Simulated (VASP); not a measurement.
Calculation: r2SCAN meta-GGA, VASP's PBE PAW potentials (set 64) (plane waves; VASP).

Gaps are without spin-orbit coupling.

```json
{
 "volume_per_atom": "12.51 Å³/atom",
 "band gap (over mesh and band path)": "3.01 eV",
 "smallest direct gap (over mesh and band path)": "3.90 eV"
}
```

Which relaxed crystal gives these values?
(A) RbAu, Pm-3m (221)
(B) HgBr, I4/mmm (139)
(C) BiSb, R3m (160)
(D) LiMgBN2, I-4m2 (119)

D, LiMgBN2, I-4m2 (119)
